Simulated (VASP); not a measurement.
Consider the following.

```yaml
crystal:
  lattice:
    - [2.79808, 0.00000, 0.00000]
    - [0.00000, 2.79808, 0.00000]
    - [0.00000, 0.00000, 2.79808]
  atoms:
    - { symbol: Fe, position: [0.00000, 0.00000, 0.00000], spin: 2.7 }
    - { symbol: Co, position: [0.50000, 0.50000, 0.50000], spin: 1.8 }
```

The numbers are results of PBEsol GGA, VASP's PBE PAW potentials (set 64) (plane waves; VASP), not measurements. Run with 530 eV cut-off, 12×12×12 Γ-centred mesh, first-order Methfessel-Paxton smearing of 0.10 eV, potentials Fe Co.

Finite-difference elastic constants of metals are sensitive to mesh and smearing; shear constants can be off by tens of GPa.

Give the elastic stiffness tensor with the ions relaxed (GPa, in the frame of the cell).

```json
[
 {"": "xx", "xx": "319", "yy": "177", "zz": "177", "yz": "0.0", "xz": "0.0", "xy": "0.0"},
 {"": "yy", "xx": "177", "yy": "319", "zz": "177", "yz": "0.0", "xz": "0.0", "xy": "0.0"},
 {"": "zz", "xx": "177", "yy": "177", "zz": "319", "yz": "0.0", "xz": "0.0", "xy": "0.0"},
 {"": "yz", "xx": "0.0", "yy": "0.0", "zz": "0.0", "yz": "149", "xz": "0.0", "xy": "0.0"},
 {"": "xz", "xx": "0.0", "yy": "0.0", "zz": "0.0", "yz": "0.0", "xz": "149", "xy": "0.0"},
 {"": "xy", "xx": "0.0", "yy": "0.0", "zz": "0.0", "yz": "0.0", "xz": "0.0", "xy": "149"}
]
```

Predict the Hill bulk modulus, Hill shear modulus, Young's modulus, Poisson's ratio.

```json
{
 "hill_bulk_modulus": "224 GPa",
 "hill_shear_modulus": "110 GPa",
 "Young's modulus": "284 GPa",
 "Poisson's ratio": "0.289"
}
```

The structure was generated: FeCo was put into the CsCl type (Pm-3m), which need not be its known phase. It was relaxed first, which changed the volume by +7 %.
